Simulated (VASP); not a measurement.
# A VASP study of Nb3Sb (r2SCAN): structure first, properties next, part 2 of 6

What structure does Nb3Sb take at this level, and what are its properties? The start is a cell from a database of measured crystal structures.

VASP 6.6.1, plane waves and PAW; the level of theory is named at each step.

Still holding for the runs below: The k-mesh is coarse for a metal.

So far. Step 2 (Relaxing cell and atoms (r2SCAN)): It ends with forces that vanish by symmetry and a pressure of 0.00 GPa. The volume lies +0.6 % from that of the database's start. The relaxed cell has a = 5.275 Å (conventional setting).

### 3. Density, ELF and potential (r2SCAN)

Level of this step: r2SCAN; plane waves and PAW (Nb_sv, Sb) (VASP).

The relaxed cell gets a fresh self-consistent run, on a basis set for its own volume, to fix the density and to check the remaining stress.

File INCAR:

```
SYSTEM = Nb3Sb
PREC = Accurate
ENCUT = 400
EDIFF = 1E-06
NELM = 100
ISMEAR = 1
SIGMA = 0.2
LREAL = .FALSE.
ALGO = Normal
METAGGA = R2SCAN
LASPH = .TRUE.
NBANDS = 54
LORBIT = 11
LWAVE = .FALSE.
LCHARG = .TRUE.
ISIF = 2
LELF = .TRUE.
LVHAR = .TRUE.
```

File POSCAR:

```
Nb3Sb
1.0
    5.2746410823      0.0000000000      0.0000000000
    0.0000000000      5.2746410823      0.0000000000
    0.0000000000      0.0000000000      5.2746410823
Nb Sb
6 2
Direct
    0.2500000000      0.0000000000      0.5000000000
    0.5000000000      0.7500000000      0.0000000000
    0.7500000000      0.0000000000      0.5000000000
    0.5000000000      0.2500000000      0.0000000000
    0.0000000000      0.5000000000      0.7500000000
    0.0000000000      0.5000000000      0.2500000000
    0.0000000000      0.0000000000      0.0000000000
    0.5000000000      0.5000000000      0.5000000000
```

File KPOINTS:

```
Automatic mesh
0
Gamma
4 4 4
0 0 0
```

The projector-augmented-wave data sets are Nb_sv and Sb (PBE family, release 64).

Launch:

```
$ mpirun -np 4 vasp_std
```

Log:

```text
[banner, memory and clock lines left out]
running    4 mpi-ranks, on    1 nodes
 distrk:  each k-point on    4 cores,    1 groups
 distr:  one band on    1 cores,    4 groups

 POSCAR found type information on POSCAR NbSb
 POSCAR found :  2 types and       8 ions
 [... a notice as in an earlier step ...]

 LDA part: xc-table for (None), standard interpolation
|                                                                             |
|           W    W    AA    RRRRR   N    N  II  N    N   GGGG   !!!           |
|           W    W   A  A   R    R  NN   N  II  NN   N  G    G  !!!           |
|           W    W  A    A  R    R  N N  N  II  N N  N  G       !!!           |
|           W WW W  AAAAAA  RRRRR   N  N N  II  N  N N  G  GGG   !            |
|           WW  WW  A    A  R   R   N   NN  II  N   NN  G    G                |
|           W    W  A    A  R    R  N    N  II  N    N   GGGG   !!!           |
|                                                                             |
|     The number of bands has been changed from the values supplied in        |
|     The orbitals not found in the WAVECAR file will be initialized with     |
|     random numbers, which is usually adequate. For correlated               |
|     calculations, however, you should redo the groundstate calculation.     |
|     I found NBANDS = 54. Now, NBANDS = 56.                                  |
|                                                                             |

 POSCAR, INCAR and KPOINTS ok, starting setup
 FFT: planning ... GRIDC
 FFT: planning ... GRID_SOFT
 FFT: planning ... GRID
 WAVECAR not read
 entering main loop
       N       E                     dE             d eps       ncg     rms          rms(c)
DAV:   1     0.811248101991E+03    0.81125E+03   -0.41961E+04  1152   0.135E+03
DAV:   2    -0.153049709163E+03   -0.96430E+03   -0.94036E+03  1416   0.559E+02
DAV:   3    -0.234392969249E+03   -0.81343E+02   -0.79658E+02  1840   0.116E+02
DAV:   4    -0.242496427016E+03   -0.81035E+01   -0.80342E+01  2000   0.329E+01
DAV:   5    -0.243048025216E+03   -0.55160E+00   -0.55068E+00  1816   0.829E+00    0.259E+01
DAV:   6    -0.203225274404E+03    0.39823E+02   -0.20576E+01  1688   0.285E+01    0.550E+00
DAV:   7    -0.203263079809E+03   -0.37805E-01   -0.11047E+00  1568   0.570E+00    0.290E+00
DAV:   8    -0.203329311704E+03   -0.66232E-01   -0.38884E-01  1792   0.338E+00    0.138E+00
DAV:   9    -0.203335356608E+03   -0.60449E-02   -0.62756E-02  1784   0.129E+00    0.485E-01
DAV:  10    -0.203338092194E+03   -0.27356E-02   -0.65944E-03  1600   0.465E-01    0.235E-01
DAV:  11    -0.203338013326E+03    0.78868E-04   -0.28944E-03  1600   0.299E-01    0.410E-02
DAV:  12    -0.203338009031E+03    0.42955E-05   -0.29172E-04  1640   0.101E-01    0.194E-02
DAV:  13    -0.203337999326E+03    0.97049E-05   -0.32144E-05  1920   0.234E-02    0.600E-03
DAV:  14    -0.203337998664E+03    0.66149E-06   -0.20322E-06  1088   0.663E-03
   1 F= -.20333800E+03 E0= -.20334363E+03  d E =0.168913E-01
```

Wall time 76 s (4 MPI ranks of AMD EPYC 7R13 (Zen 3), shared host); peak memory 0.51 GiB; 4.7 min of CPU time.

From OUTCAR (step 3):

```text
  LATTYP: Found a simple cubic cell.
 ALAT       =     5.2746410823

 Found     10 irreducible k-points:

   k-points           NKPTS =     10   k-points in BZ     NKDIM =     10   number of bands    NBANDS=     56

   ENCUT  =  400.0 eV  29.40 Ry    5.42 a.u.   8.60  8.60  8.60*2*pi/ulx,y,z

   NELECT =      88.0000    total number of electrons

 E-fermi :  11.7779

 k-point     1 :       0.0000    0.0000    0.0000
  band No.  band energies     occupation
    ...
     40      10.8771      2.00000
     41      10.8771      2.00000
     42      10.8771      2.00000
     43      11.5923      2.03196
     44      11.5923      2.03196
     45      12.9511     -0.00000
     46      14.2912     -0.00000
     47      14.2912     -0.00000
     48      14.2912     -0.00000
     49      15.1859     -0.00000
    ...

 k-point     2 :       0.2500    0.0000    0.0000
  band No.  band energies     occupation
    ...
     40      10.8164      2.00000
     41      10.8164      2.00000
     42      10.8353      2.00000
     43      11.5875      2.03888
     44      11.6184      1.97884
     45      13.2488     -0.00000
     46      13.9576     -0.00000
     47      14.0256     -0.00000
     48      14.0256     -0.00000
     49      14.8202     -0.00000
    ...

  Total        0.0037027      0.0037027      0.0037027      0.0000000     -0.0000000     -0.0000000
  in kB        0.0404255      0.0404255      0.0404255      0.0000000     -0.0000000     -0.0000000
  external PRESSURE =       0.0404255 kB  Pullay stress =       0.0000000 kB

  energy-cutoff  :      400.00
  volume of cell :      146.75
      direct lattice vectors                 reciprocal lattice vectors
     5.274641082  0.000000000  0.000000000     0.189586359  0.000000000  0.000000000
     0.000000000  5.274641082  0.000000000     0.000000000  0.189586359  0.000000000
     0.000000000  0.000000000  5.274641082     0.000000000  0.000000000  0.189586359

 POSITION                                       TOTAL-FORCE (eV/Angst)
 -----------------------------------------------------------------------------------
      1.31866      0.00000      2.63732         0.000000      0.000000     -0.000000
      2.63732      3.95598      0.00000        -0.000000      0.000000     -0.000000
      3.95598      0.00000      2.63732        -0.000000     -0.000000     -0.000000
      2.63732      1.31866      0.00000         0.000000     -0.000000     -0.000000
      0.00000      2.63732      3.95598        -0.000000      0.000000      0.000000
      0.00000      2.63732      1.31866         0.000000      0.000000     -0.000000
      0.00000      0.00000      0.00000         0.000000      0.000000      0.000000
      2.63732      2.63732      2.63732         0.000000      0.000000      0.000000
 -----------------------------------------------------------------------------------
    total drift:                                0.000000      0.000000     -0.000000

  FREE ENERGIE OF THE ION-ELECTRON SYSTEM (eV)
  ---------------------------------------------------
  free  energy   TOTEN  =      -203.3379986643 eV

  energy  without entropy=     -203.3548899722  energy(sigma->0) =     -203.34362910

 total charge
# of ion       s       p       d       tot
------------------------------------------
    1        2.173   6.006   2.533  10.712
    2        2.173   6.006   2.533  10.712
    3        2.173   6.006   2.533  10.712
    4        2.173   6.006   2.533  10.712
    5        2.173   6.006   2.533  10.712
    6        2.173   6.006   2.533  10.712
    7        1.038   1.386   0.111   2.535
    8        1.038   1.386   0.111   2.535
--------------------------------------------------
tot         15.116  38.806  15.422  69.344

[... 4 parts as in an earlier step ...]

[... 6 further parts left out ...]
```

Numbers from this step:

```
SCF cycles              : 14
bands                   : 56
free energy (TOTEN)     : -203.3380 eV
energy at zero smearing : -203.3436 eV
pressure                : 0.004043 GPa
```

Valence electrons inside each PAW sphere by angular momentum. Sphere charges, by row:

| atom | s (e) | p (e) | d (e) | tot (e) |
| --- | --- | --- | --- | --- |
| Nb1 | 2.173 | 6.006 | 2.533 | 10.71 |
| Nb2 | 2.173 | 6.006 | 2.533 | 10.71 |
| Nb3 | 2.173 | 6.006 | 2.533 | 10.71 |
| Nb4 | 2.173 | 6.006 | 2.533 | 10.71 |
| Nb5 | 2.173 | 6.006 | 2.533 | 10.71 |
| Nb6 | 2.173 | 6.006 | 2.533 | 10.71 |
| Sb7 | 1.038 | 1.386 | 0.111 | 2.535 |
| Sb8 | 1.038 | 1.386 | 0.111 | 2.535 |

ELF in the ac plane at fractional y = 0.000, with atoms of Nb and Sb within 0.2 Å of it. It is the smooth field of the valence electrons, not physical close to the nuclei.

Values, 15 rows by 15 columns, each cell a mean:
```
0.48 0.62 0.72 0.70 0.52 0.35 0.31 0.31 0.31 0.32 0.41 0.61 0.73 0.69 0.55
0.68 0.70 0.71 0.65 0.53 0.42 0.38 0.36 0.37 0.39 0.46 0.58 0.68 0.71 0.69
0.73 0.68 0.58 0.47 0.43 0.47 0.49 0.50 0.50 0.49 0.45 0.44 0.51 0.62 0.70
0.60 0.45 0.26 0.19 0.22 0.33 0.49 0.59 0.56 0.42 0.26 0.20 0.21 0.34 0.54
0.37 0.20 0.17 0.30 0.33 0.22 0.29 0.46 0.40 0.22 0.27 0.33 0.24 0.15 0.28
0.27 0.27 0.52 0.69 0.69 0.52 0.30 0.31 0.28 0.38 0.62 0.70 0.64 0.40 0.23
0.30 0.47 0.66 0.67 0.67 0.65 0.48 0.31 0.35 0.59 0.66 0.68 0.67 0.61 0.35
0.31 0.51 0.67 0.65 0.65 0.67 0.52 0.32 0.37 0.63 0.65 0.65 0.66 0.64 0.38
0.28 0.37 0.61 0.70 0.69 0.60 0.38 0.30 0.30 0.49 0.66 0.71 0.68 0.52 0.28
0.30 0.19 0.32 0.53 0.54 0.34 0.25 0.37 0.31 0.25 0.45 0.56 0.45 0.23 0.22
0.50 0.31 0.16 0.15 0.18 0.23 0.41 0.56 0.51 0.32 0.19 0.16 0.14 0.20 0.41
0.70 0.60 0.45 0.34 0.34 0.43 0.52 0.56 0.55 0.49 0.38 0.33 0.38 0.52 0.66
0.72 0.71 0.67 0.59 0.50 0.45 0.43 0.41 0.42 0.44 0.47 0.54 0.63 0.69 0.72
0.58 0.66 0.72 0.68 0.53 0.37 0.33 0.32 0.32 0.34 0.43 0.61 0.72 0.71 0.62
0.39 0.58 0.72 0.71 0.52 0.33 0.30 0.30 0.30 0.30 0.40 0.62 0.73 0.68 0.48
```
Columns run along a (5.3 Å), rows up along c (5.3 Å). Atoms in or near the plane, at fractional coordinates: Nb at (0.25, 0.50), Nb at (0.75, 0.50), Sb at (0.00, 0.00).

Valence density in the ac plane at fractional y = 0.000, with atoms of Nb and Sb within 0.2 Å of it. It is the smooth field of the valence electrons, not physical close to the nuclei.

Values in e/Å³, 15 rows by 15 columns, each cell a mean:
```
-0.1  0.2  0.4  0.3  0.3  0.3  0.3  0.4  0.4  0.3  0.2  0.3  0.4  0.3  0.0
 0.3  0.3  0.4  0.3  0.2  0.2  0.3  0.3  0.3  0.3  0.2  0.3  0.3  0.4  0.3
 0.4  0.4  0.3  0.2  0.2  0.2  0.2  0.2  0.2  0.2  0.2  0.2  0.3  0.3  0.4
 0.3  0.3  0.3  0.3  0.3  0.2  0.2  0.2  0.2  0.2  0.2  0.3  0.3  0.3  0.3
 0.3  0.3  0.4  0.7  0.7  0.4  0.3  0.3  0.3  0.3  0.6  0.7  0.6  0.3  0.3
 0.3  0.6  1.6  2.9  3.0  1.5  0.6  0.3  0.4  0.9  2.3  3.2  2.4  1.0  0.4
 0.4  1.1  3.3  5.7  5.8  3.3  1.1  0.5  0.6  1.9  4.7  6.1  4.8  2.2  0.6
 0.5  1.2  3.7  6.3  6.4  3.8  1.3  0.5  0.7  2.2  5.2  6.7  5.3  2.5  0.7
 0.4  0.8  2.4  4.3  4.4  2.4  0.8  0.4  0.5  1.3  3.4  4.6  3.6  1.5  0.5
 0.3  0.4  0.8  1.4  1.5  0.8  0.4  0.3  0.3  0.5  1.1  1.6  1.2  0.5  0.3
 0.3  0.3  0.3  0.3  0.3  0.3  0.2  0.2  0.2  0.3  0.3  0.3  0.3  0.3  0.3
 0.3  0.3  0.3  0.2  0.2  0.2  0.2  0.2  0.2  0.2  0.2  0.2  0.2  0.3  0.3
 0.3  0.4  0.3  0.3  0.2  0.2  0.3  0.3  0.3  0.2  0.2  0.2  0.3  0.4  0.4
 0.1  0.2  0.4  0.3  0.2  0.2  0.3  0.3  0.3  0.3  0.2  0.3  0.4  0.3  0.2
-0.3  0.1  0.3  0.3  0.3  0.3  0.3  0.4  0.4  0.3  0.3  0.3  0.4  0.3 -0.1
```
Columns run along a (5.3 Å), rows up along c (5.3 Å). Atoms in or near the plane, at fractional coordinates: Nb at (0.25, 0.50), Nb at (0.75, 0.50), Sb at (0.00, 0.00).

Electrostatic potential energy in the ac plane at fractional y = 0.000, with atoms of Nb and Sb within 0.2 Å of it. With pseudopotentials it is smooth inside the atoms' cores, unlike the true potential.

Ten even steps from '_' (-79 eV) to '@' (2 eV), each cell a mean:
```
____==%%@@@@@@@@@@@@@@@@##::__
..--##@@@@@@@@@@@@@@@@@@%%++::
##%%@@@@@@@@@@@@@@@@@@@@@@%%##
@@@@@@@@@@@@@@@@@@@@@@@@@@@@@@
@@@@%%####%%@@@@@@@@######%%@@
@@%%++--::++%%@@@@**--::--**@@
@@**::____::**@@%%==..__..==%%
@@**::____::**%%%%==______--%%
@@##--....--##@@%%++::..::++%%
@@%%##++++##@@@@@@%%++++++%%@@
@@@@@@%%@@@@@@@@@@@@@@%%@@@@@@
%%@@@@@@@@@@@@@@@@@@@@@@@@@@%%
==++%%@@@@@@@@@@@@@@@@@@@@##==
__..++@@@@@@@@@@@@@@@@@@%%--__
____==%%@@@@@@@@@@@@@@@@##..__
```
Columns run along a (5.3 Å; values clipped at the 3rd and 97th percentile), rows up along c (5.3 Å). Atoms in or near the plane, at fractional coordinates: Nb at (0.25, 0.50), Nb at (0.75, 0.50), Sb at (0.00, 0.00).

In this run the pressure is 0.00 GPa, small enough to go on.

[end of part 2 of 6]

[Lines on the potential files, build, host, timing and source positions are cut from VASP's logs without a mark.]

[Logs are printed without paths, hosts, clocks, repeated set-up lines and the standing remarks that a program may print on its own settings, such as how far it seeks lower states.]

[Hosts, paths, dates, database ids (printed as entryN), source tags and the programs' standing remarks are cut or masked in the printed files.]

[A measured line is paired with the nearest computed mode of its activity, which favours agreement.]

[In band tables of VASP the shares of atoms and orbitals are scaled to a sum of 1 inside the atoms' spheres.]
